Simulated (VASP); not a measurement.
Output of a VASP run:

### OUTCAR
```
 ion  position               nearest neighbor table
   1  0.500  0.000  0.000-   2 1.55  30 1.55  45 1.55  61 1.55
   2  0.625  0.125  0.125-   1 1.55   3 1.55   5 1.55  17 1.57
   3  0.750  0.250  0.000-   2 1.55   4 1.55  26 1.55  47 1.55
   4  0.875  0.375  0.125-   3 1.55  27 1.55  31 1.55  19 1.56
   5  0.750  0.000  0.250-  36 1.55   6 1.55  14 1.55   2 1.55
   6  0.875  0.125  0.375-  23 1.54   5 1.55  31 1.55  37 1.55
   7  0.000  0.000  0.000-   8 1.55  14 1.55  26 1.55  63 1.55
   8  0.125  0.125  0.125-   7 1.55   9 1.55  15 1.55  31 1.55
   9  0.250  0.250  0.000-  10 1.55   8 1.55  45 1.55  57 1.55
  10  0.379  0.376  0.120-  11 1.51  17 1.55   9 1.55  33 1.59
  11  0.500  0.500  0.000-  10 1.51  59 1.52  12 1.53  47 1.58
  12  0.628  0.618  0.125-  19 1.51  11 1.53  13 1.56  35 1.62
  13  0.750  0.750  0.000-  14 1.55  49 1.55  61 1.55  12 1.56
  14  0.875  0.875  0.125-   5 1.55   7 1.55  13 1.55  50 1.55
  15  0.250  0.000  0.250-   8 1.55  30 1.55  51 1.55  16 1.57
  16  0.380  0.126  0.374-  21 1.54  17 1.55  39 1.56  15 1.57
  17  0.503  0.257  0.252-  18 1.46  10 1.55  16 1.55   2 1.57  64 2.46
  18  0.618  0.370  0.377-  17 1.46  23 1.51  64 1.53  19 1.55
  19  0.743  0.494  0.251-  12 1.51  18 1.55   4 1.56  20 1.61  64 2.47
  20  0.877  0.630  0.372-  50 1.50  42 1.54  52 1.57  19 1.61
  21  0.500  0.000  0.500-  16 1.54  36 1.55  22 1.57  55 1.59
  22  0.632  0.119  0.629-  25 1.48  23 1.55  21 1.57  46 1.59
  23  0.744  0.247  0.494-  18 1.51   6 1.54  22 1.55  24 1.66
  24  0.881  0.378  0.629-  56 1.52  52 1.53  48 1.53  23 1.66
  25  0.750  0.000  0.750-  22 1.48  26 1.55  43 1.55  61 1.55
  26  0.875  0.125  0.875-   3 1.55   7 1.55  25 1.55  56 1.55
  27  0.000  0.500  0.000-   4 1.55  28 1.55  49 1.55  57 1.55
  28  0.125  0.625  0.125-  33 1.55  29 1.55  27 1.55  50 1.55
  29  0.250  0.750  0.000-  28 1.55  30 1.55  63 1.55  59 1.57
  30  0.375  0.875  0.125-  35 1.54  15 1.55  29 1.55   1 1.55
  31  0.000  0.250  0.250-   4 1.55   6 1.55   8 1.55  32 1.55
  32  0.126  0.375  0.375-  39 1.53  33 1.54  52 1.55  31 1.55
  33  0.249  0.501  0.251-  34 1.48  32 1.54  28 1.55  10 1.59  64 2.48
  34  0.368  0.621  0.372-  33 1.48  64 1.53  54 1.56  35 1.60
  35  0.502  0.757  0.253-  36 1.52  30 1.54  34 1.60  12 1.62
  36  0.628  0.875  0.377-  35 1.52   5 1.55  21 1.55  42 1.55
  37  0.000  0.000  0.500-   6 1.55  38 1.55  43 1.55  51 1.55
  38  0.125  0.125  0.625-  39 1.51  37 1.55  44 1.55  56 1.55
  39  0.243  0.245  0.496-  38 1.51  32 1.53  16 1.56  40 1.58
  40  0.380  0.368  0.620-  64 1.55  46 1.57  39 1.58  58 1.61
  41  0.629  0.621  0.624-  48 1.52  42 1.55  64 1.58  60 1.58
  42  0.755  0.749  0.501-  43 1.53  20 1.54  36 1.55  41 1.55
  43  0.875  0.875  0.625-  42 1.53  37 1.55  25 1.55  62 1.55
  44  0.250  0.000  0.750-  55 1.52  45 1.55  38 1.55  63 1.55
  45  0.375  0.125  0.875-   1 1.55   9 1.55  44 1.55  46 1.55
  46  0.506  0.250  0.756-  47 1.46  45 1.55  40 1.57  22 1.59
  47  0.625  0.371  0.870-  46 1.46  48 1.53   3 1.55  11 1.58
  48  0.747  0.496  0.749-  41 1.52  47 1.53  24 1.53  49 1.58
  49  0.875  0.625  0.875-  13 1.55  27 1.55  62 1.55  48 1.58
  50  0.000  0.750  0.250-  20 1.50  14 1.55  28 1.55  51 1.55
  51  0.125  0.875  0.375-  54 1.53  37 1.55  50 1.55  15 1.55
  52  0.000  0.500  0.500-  24 1.53  53 1.53  32 1.55  20 1.57
  53  0.118  0.631  0.621-  62 1.51  54 1.52  52 1.53  58 1.57
  54  0.246  0.748  0.499-  53 1.52  51 1.53  34 1.56  55 1.56
  55  0.371  0.873  0.629-  44 1.52  60 1.54  54 1.56  21 1.59
  56  0.000  0.250  0.750-  24 1.52  26 1.55  38 1.55  57 1.55
  57  0.125  0.375  0.875-  58 1.54  27 1.55  56 1.55   9 1.55
  58  0.244  0.497  0.744-  57 1.54  53 1.57  40 1.61  59 1.64
  59  0.381  0.625  0.875-  11 1.52  29 1.57  60 1.57  58 1.64
  60  0.505  0.756  0.749-  61 1.51  55 1.54  59 1.57  41 1.58
  61  0.625  0.875  0.875-  60 1.51  13 1.55  25 1.55   1 1.55
  62  0.000  0.750  0.750-  53 1.51  49 1.55  43 1.55  63 1.55
  63  0.125  0.875  0.875-   7 1.55  29 1.55  44 1.55  62 1.55
  64  0.497  0.501  0.495-  18 1.53  34 1.53  40 1.55  41 1.58  17 2.46  19 2.47  33 2.48
 Subroutine IBZKPT returns following result:
 Found      1 irreducible k-points:

 Following reciprocal coordinates:
            Coordinates               Weight
  0.000000  0.000000  0.000000      1.000000
   k-points           NKPTS =      1   k-points in BZ     NKDIM =      1   number of bands    NBANDS=    162
   number of dos      NEDOS =    301   number of ions     NIONS =     64
   total plane-waves  NPLWV =  46656
   dimension x,y,z NGX =    36 NGY =   36 NGZ =   36
   dimension x,y,z NGXF=    72 NGYF=   72 NGZF=   72
   ions per type =              63   1
   PREC   = normal    normal or accurate (medium, high low for compatibility)
   ISTART =      0    job   : 0-new  1-cont  2-samecut
   ICHARG =      2    charge: 1-file 2-atom 10-const
...
```

### OSZICAR
```
...
RMM:   5    -0.536422332809E+03   -0.46888E-05   -0.12037E-04   324   0.264E-02    0.692E-03
RMM:   6    -0.536422333149E+03   -0.34000E-06   -0.26246E-05   219   0.119E-02
  18 F= -.53642233E+03 E0= -.53642233E+03  d E =-.881410E-02
       N       E                     dE             d eps       ncg     rms          rms(c)
DAV:   1    -0.536423051898E+03   -0.71909E-03   -0.17079E-01   392   0.112E+00    0.947E-02
RMM:   2    -0.536423127358E+03   -0.75460E-04   -0.32892E-03   324   0.161E-01    0.517E-02
RMM:   3    -0.536423120366E+03    0.69914E-05   -0.56989E-04   326   0.618E-02    0.186E-02
RMM:   4    -0.536423126074E+03   -0.57078E-05   -0.87315E-05   327   0.228E-02
  19 F= -.53642313E+03 E0= -.53642313E+03  d E =-.960702E-02
       N       E                     dE             d eps       ncg     rms          rms(c)
DAV:   1    -0.536426182412E+03   -0.30620E-02   -0.51949E-01   376   0.195E+00    0.160E-01
RMM:   2    -0.536426461301E+03   -0.27889E-03   -0.99909E-03   324   0.281E-01    0.881E-02
RMM:   3    -0.536426449118E+03    0.12183E-04   -0.18510E-03   327   0.108E-01    0.312E-02
RMM:   4    -0.536426471118E+03   -0.22000E-04   -0.28915E-04   339   0.400E-02    0.171E-02
RMM:   5    -0.536426473624E+03   -0.25066E-05   -0.55655E-05   276   0.179E-02
  20 F= -.53642647E+03 E0= -.53642647E+03  d E =-.334755E-02
       N       E                     dE             d eps       ncg     rms          rms(c)
DAV:   1    -0.536426559060E+03   -0.87942E-04   -0.18996E-02   392   0.371E-01    0.309E-02
RMM:   2    -0.536426571100E+03   -0.12040E-04   -0.37943E-04   324   0.543E-02    0.169E-02
RMM:   3    -0.536426571526E+03   -0.42623E-06   -0.67661E-05   313   0.211E-02    0.663E-03
RMM:   4    -0.536426572161E+03   -0.63441E-06   -0.96115E-06   196   0.787E-03
  21 F= -.53642657E+03 E0= -.53642657E+03  d E =-.344609E-02
       N       E                     dE             d eps       ncg     rms          rms(c)
DAV:   1    -0.536427366332E+03   -0.79481E-03   -0.17525E-01   360   0.115E+00    0.912E-02
RMM:   2    -0.536427483492E+03   -0.11716E-03   -0.32730E-03   324   0.162E-01    0.503E-02
RMM:   3    -0.536427482809E+03    0.68267E-06   -0.57137E-04   328   0.606E-02    0.184E-02
RMM:   4    -0.536427489488E+03   -0.66793E-05   -0.90698E-05   327   0.224E-02
  22 F= -.53642749E+03 E0= -.53642749E+03  d E =-.917328E-03
       N       E                     dE             d eps       ncg     rms          rms(c)
DAV:   1    -0.536427491461E+03   -0.86521E-05   -0.30989E-04   384   0.490E-02    0.413E-03
RMM:   2    -0.536427491641E+03   -0.18030E-06   -0.62603E-06   185   0.710E-03    0.271E-03
RMM:   3    -0.536427491502E+03    0.13937E-06   -0.68189E-07   154   0.242E-03    0.930E-04
RMM:   4    -0.536427491497E+03    0.46821E-08   -0.17489E-07    78   0.129E-03
  23 F= -.53642749E+03 E0= -.53642749E+03  d E =-.919337E-03
       N       E                     dE             d eps       ncg     rms          rms(c)
DAV:   1    -0.536427685884E+03   -0.19438E-03   -0.32361E-02   344   0.502E-01    0.373E-02
RMM:   2    -0.536427712588E+03   -0.26703E-04   -0.56069E-04   324   0.671E-02    0.210E-02
RMM:   3    -0.536427713665E+03   -0.10773E-05   -0.97557E-05   328   0.248E-02    0.785E-03
RMM:   4    -0.536427714652E+03   -0.98693E-06   -0.14573E-05   200   0.914E-03
  24 F= -.53642771E+03 E0= -.53642771E+03  d E =-.223154E-03
```

File OUTCAR:
```
------------------------ aborting loop because EDIFF is reached ----------------------------------------
  FORCE on cell =-STRESS in cart. coord.  units (eV):
  Direction    XX          YY          ZZ          XY          YZ          ZX
  --------------------------------------------------------------------------------------
  Total       57.0392629     64.9013327     64.8978106     -0.0021090      0.0192455     -0.0338353
  in kB      250.3768879    284.8878626    284.8724023     -0.0092575      0.0844790     -0.1485221
  external PRESSURE =     273.3790509 kB  Pullay stress =       0.0000000 kB
  volume of cell :      365.00
      direct lattice vectors                 reciprocal lattice vectors
     7.146555159  0.000000000  0.000000000     0.139927556  0.000000000  0.000000000
     0.000000000  7.146555159  0.000000000     0.000000000  0.139927556  0.000000000
     0.000000000  0.000000000  7.146555159     0.000000000  0.000000000  0.139927556
 POSITION                                       TOTAL-FORCE (eV/Angst)
 -----------------------------------------------------------------------------------
      3.57369      7.14349      7.14493         0.000626      0.001969     -0.003142
      4.47079      0.86628      0.86698        -0.003313     -0.008948     -0.005679
      5.35769      1.76746      7.12653         0.000861     -0.003554     -0.004703
      6.28039      2.68928      0.87797        -0.006260      0.003205      0.006921
      5.35767      7.12608      1.76794         0.004334     -0.005472      0.001013
      6.28041      0.87797      2.68986        -0.001649     -0.000596      0.003492
      0.00003      7.14363      7.14429         0.004757     -0.000378     -0.000091
      0.91222      0.88171      0.88268         0.001460     -0.002195     -0.001654
      1.78957      1.76704      0.01587         0.005316     -0.002041     -0.000906
      2.68507      2.66440      0.88508         0.000587      0.001668     -0.005035
      3.57378      3.57044      7.14440        -0.000099     -0.002423     -0.001986
      4.46269      4.47638      0.88463        -0.001303     -0.002619      0.000444
      5.35768      5.37365      0.01543         0.000291      0.001802      0.005620
      6.23514      6.25897      0.88248        -0.003436      0.000747      0.003183
      1.78988      0.01484      1.76859        -0.000953      0.002234     -0.007041
      2.68536      0.88438      2.66570        -0.006040     -0.002490     -0.004370
      3.58964      1.74263      1.74333        -0.005744     -0.005936     -0.001996
      4.61990      2.54013      2.54014         0.002661     -0.005498      0.002185
      5.41295      3.53744      1.74611        -0.003523     -0.001817      0.003105
      6.26672      4.46254      2.67823         0.001930     -0.002903      0.012184
      3.57389      7.14380      3.57164        -0.001704     -0.001708     -0.005759
      4.46231      0.88460      4.47716         0.006111     -0.006497      0.001230
      5.41310      1.74632      3.53755        -0.008935     -0.003024      0.004672
      6.26694      2.67851      4.46269        -0.001878     -0.004579      0.001444
      5.35740      0.01549      5.37414         0.004292     -0.004483      0.002112
      6.23484      0.88208      6.25952         0.003548     -0.001193      0.001399
      0.00051      3.57017      7.14386        -0.000432      0.005335      0.000919
      0.86735      4.45113      0.87838         0.003722      0.002759     -0.000355
      1.78956      5.37324      7.12693         0.005554      0.003351     -0.007041
      2.67697      6.27441      0.86727         0.000547      0.008069     -0.011459
      0.00046      1.78822      1.78861         0.000462     -0.001191      0.003131
      0.88111      2.67817      2.67861        -0.005064     -0.000076      0.004845
      1.73534      3.60306      1.74633        -0.000095      0.008123      0.002340
      2.52871      4.60037      2.54025        -0.008223      0.010059      0.000951
      3.55862      5.39817      1.74308        -0.007216      0.004832      0.002176
      4.46246      6.25679      2.66550         0.003969     -0.001685     -0.003955
      0.00067      7.14380      3.57091         0.000174     -0.004355      0.003609
      0.86735      0.87790      4.45228         0.003468      0.001567     -0.003096
      1.73526      1.74596      3.60452        -0.000936     -0.005226     -0.002721
      2.52849      2.53957      4.60195        -0.010347     -0.005532      0.006168
      4.61924      4.60160      4.60219        -0.006583     -0.009345     -0.014794
      5.41211      5.39520      3.60410         0.007895     -0.001743      0.004890
      6.27988      6.26339      4.45207         0.001935     -0.002161      0.000357
      1.78973      7.12553      5.37485         0.000025     -0.000104     -0.005725
      2.67673      0.86561      6.27597        -0.000744      0.001495     -0.001294
      3.55822      1.74210      5.39964        -0.000859      0.000222     -0.005788
      4.46231      2.66460      6.25720         0.005437     -0.002058      0.005199
      5.41215      3.60388      5.39543         0.008631     -0.002553      0.001928
      6.27994      4.45167      6.26339         0.001839     -0.005799      0.003800
      0.00074      5.35231      1.78865         0.002804      0.004828      0.003796
      0.86783      6.26282      2.69001        -0.003994      0.003491      0.000832
      0.00058      3.57027      3.57024         0.001046      0.004613      0.009410
      0.88083      4.46231      4.46290         0.000239      0.002766      0.000422
      1.73551      5.39428      3.53795        -0.004931      0.007110     -0.002132
      2.68529      6.25644      4.47747        -0.006573      0.001610     -0.002274
      0.00079      1.78850      5.35292        -0.004565     -0.004164     -0.002551
...
```
(Selected blocks of OUTCAR.)

File POSCAR:
```
C63Ge
1
    7.1465551590     0.0000000000     0.0000000000
    0.0000000000     7.1465551590    -0.0000000000
   -0.0000000000    -0.0000000000     7.1465551590
C Ge
63 1
Direct
  0.5000000000   0.0000000000   0.0000000000
  0.6250000000   0.1250000000   0.1250000000
  0.7500000000   0.2500000000   0.0000000000
  0.8750000000   0.3750000000   0.1250000000
  0.7500000000   0.0000000000   0.2500000000
  0.8750000000   0.1250000000   0.3750000000
  0.0000000000   0.0000000000   0.0000000000
  0.1250000000   0.1250000000   0.1250000000
  0.2500000000   0.2500000000   0.0000000000
  0.3788290000   0.3756840000   0.1202100000
  0.5000000000   0.5000000000   0.0000000000
  0.6280360000   0.6182140000   0.1251850000
  0.7500000000   0.7500000000   0.0000000000
  0.8750000000   0.8750000000   0.1250000000
  0.2500000000   0.0000000000   0.2500000000
  0.3797720000   0.1264790000   0.3743740000
  0.5028370000   0.2568930000   0.2519160000
  0.6182480000   0.3699480000   0.3770370000
  0.7430570000   0.4940040000   0.2509570000
  0.8773740000   0.6298700000   0.3715650000
  0.5000000000   0.0000000000   0.5000000000
  0.6319340000   0.1193940000   0.6291590000
  0.7440400000   0.2469460000   0.4941930000
  0.8807370000   0.3781180000   0.6289900000
  0.7500000000   0.0000000000   0.7500000000
  0.8750000000   0.1250000000   0.8750000000
  0.0000000000   0.5000000000   0.0000000000
  0.1250000000   0.6250000000   0.1250000000
  0.2500000000   0.7500000000   0.0000000000
  0.3750000000   0.8750000000   0.1250000000
  0.0000000000   0.2500000000   0.2500000000
  0.1259430000   0.3751500000   0.3750940000
  0.2494310000   0.5006130000   0.2510730000
  0.3684860000   0.6207720000   0.3716760000
  0.5020850000   0.7566970000   0.2530340000
  0.6276670000   0.8746850000   0.3769410000
  0.0000000000   0.0000000000   0.5000000000
  0.1250000000   0.1250000000   0.6250000000
  0.2433080000   0.2445530000   0.4964300000
  0.3799700000   0.3681400000   0.6197380000
  0.6290040000   0.6208220000   0.6241900000
  0.7545450000   0.7493520000   0.5014760000
  0.8750000000   0.8750000000   0.6250000000
  0.2500000000   0.0000000000   0.7500000000
  0.3750000000   0.1250000000   0.8750000000
  0.5056380000   0.2502740000   0.7561250000
  0.6248010000   0.3705530000   0.8704330000
  0.7472780000   0.4963340000   0.7486160000
  0.8750000000   0.6250000000   0.8750000000
  0.0000000000   0.7500000000   0.2500000000
  0.1250000000   0.8750000000   0.3750000000
  0.0000000000   0.5000000000   0.5000000000
  0.1182320000   0.6308750000   0.6214280000
  0.2460520000   0.7482460000   0.4990760000
  0.3706230000   0.8726480000   0.6286810000
  0.0000000000   0.2500000000   0.7500000000
  0.1250000000   0.3750000000   0.8750000000
  0.2436700000   0.4971000000   0.7436520000
  0.3808010000   0.6254930000   0.8752960000
  0.5052710000   0.7557120000   0.7493310000
  0.6250000000   0.8750000000   0.8750000000
  0.0000000000   0.7500000000   0.7500000000
  0.1250000000   0.8750000000   0.8750000000
  0.4970680000   0.5005590000   0.4945920000
```

### Question
Write an INCAR and KPOINTS that could have produced this output.

### Answer
This is not unique; one that fits is the input of the run itself, PBE GGA, plane waves, VASP's PBE PAW potentials (set 64).

KPOINTS:
```
K-points
0
G
  1 1 1
0 0 0
```

**INCAR**
```
SYSTEM = C63Ge
PREC = Normal
ENCUT = 400
EDIFF = 1E-5
NELM = 100
ALGO = Fast
LREAL = Auto
LASPH = .TRUE.
ISMEAR = 0
SIGMA = 0.05
GGA = PE
LMAXMIX = 4
LWAVE = .FALSE.
LCHARG = .FALSE.
NELMIN = 4
ISYM = 0
NELECT = 258.0
IBRION = 2
ISIF = 2
NSW = 60
EDIFFG = -0.03
```

POTCAR, in this order: C Ge (PBE.64 set). Program: vasp_gam.

At this cut-off the stress carries a Pulay error, which pulls relaxed volumes low. The cell is charged, with a uniform compensating background. The supercell is sampled at Γ alone, which is coarse: total energies, pressure and levels can be off, energies of defects by several tenths of an eV.

The cell is a supercell with a defect, built from C (diamond): Ge_C, charge -2. The run is not spin-polarised, so no state with unpaired spins was tried.
